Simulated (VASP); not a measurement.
VASP runs on Ir (fcc) share one base input (PBE GGA, plane waves, VASP's PBE PAW potentials (set 64)) and change the settings named in each case.

**INCAR**
```
SYSTEM = Ir
PREC = Accurate
ENCUT = 400
EDIFF = 1E-6
NELM = 100
ALGO = Normal
LREAL = .FALSE.
LASPH = .TRUE.
ISMEAR = 1
SIGMA = 0.1
GGA = PE
LMAXMIX = 6
LWAVE = .FALSE.
LCHARG = .FALSE.
ISIF = 2
```

### POSCAR
```
Ir
1
    0.0000000000     1.9130300000     1.9006810000
    1.8644190000     0.0000000000     1.9006810000
    1.8644190000     1.9130300000     0.0000000000
Ir
1
Direct
  0.0000000000   0.0000000000   0.0000000000
```

File KPOINTS:
```
Automatic mesh
0
Gamma
15 15 15
0 0 0
```

POTCAR, in this order: Ir (PBE.64 set). Program: vasp_std.

```
change       E(σ→0) (eV/atom)  pressure (GPa)  −TS (eV)  electronic steps
-----------  ----------------  --------------  --------  ----------------
base run              -8.7691           28.52   -0.0003                11
NBANDS = 5                ___             ___       ___                12
NBANDS = 6            -8.7691           28.52   -0.0003                12
NBANDS = 12           -8.7691           28.52   -0.0003                11
NBANDS = 16           -8.7691           28.51   -0.0003                11
```

Question: Complete the blanks.

Answer: 
- NBANDS = 5, E(σ→0) (eV/atom): -8.5370
- NBANDS = 5, pressure (GPa): 32.60
- NBANDS = 5, −TS (eV): 0.0001

Unless said otherwise, spin-orbit coupling is left out, though it shifts the bands of the heavy elements here.

Left out are runs that ran out of time, are held back, or changed the cell or the kind of run, fixed moments of cells without a moment, rows past the twelfth, gaps on odd meshes, pressures of charged cells and columns that move by less than the noise.

The compound is Ir in the fcc structure. The cell was not relaxed at this level, it is distorted from the ideal structure.
